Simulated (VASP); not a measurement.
VASP runs on ScTe (a trial cell in the CsCl structure, space group Pm-3m) share one base input (PBE GGA, plane waves, VASP's PBE PAW potentials (set 64)) and change the settings named in each case.

File KPOINTS:
```
Automatic mesh
0
Gamma
7 7 7
0 0 0
```

INCAR:
```
ALGO = Normal
EDIFF = 1E-6
ENCUT = 400
GGA = PE
ISIF = 2
ISMEAR = 0
LASPH = .TRUE.
LCHARG = .FALSE.
LMAXMIX = 4
LREAL = .FALSE.
LWAVE = .FALSE.
NELM = 100
PREC = Accurate
SIGMA = 0.05
SYSTEM = ScTe
```

File POSCAR:
```
ScTe
1
    3.5615450000     0.0000000000     0.0000000000
    0.0000000000     3.5615450000     0.0000000000
    0.0000000000     0.0000000000     3.5615450000
Sc Te
1 1
Direct
  0.0000000000   0.0000000000   0.0000000000
  0.5000000000   0.5000000000   0.5000000000
```

POTCAR, in this order: Sc_sv Te (PBE.64 set). Program: vasp_std.

```
change        E(σ→0) (eV/atom)  pressure (GPa)  electronic steps
------------  ----------------  --------------  ----------------
base run               -5.5816            4.14                12
EDIFF = 1E-2                 ?               ?                 7
EDIFF = 1E-3           -5.5816            4.26                 9
EDIFF = 1E-4           -5.5816            4.30                 9
EDIFF = 1E-5           -5.5816            4.08                11
EDIFF = 1E-8           -5.5816            4.13                17
```

Q: Complete the blanks.

A: 
- EDIFF = 1E-2, E(σ→0) (eV/atom): -5.5851
- EDIFF = 1E-2, pressure (GPa): 3.56

Unless said otherwise, spin-orbit coupling is left out, though it shifts the bands of the heavy elements here.

Left out are runs that ran out of time, are held back, or changed the cell or the kind of run, fixed moments of cells without a moment, rows past the twelfth, gaps on odd meshes, pressures of charged cells and columns that move by less than the noise.

The structure was generated: ScTe was put into the CsCl type (Pm-3m), which need not be its known phase. The cell was not relaxed at this level. The electron count is odd and the run is not spin-polarised, which forces a metal.
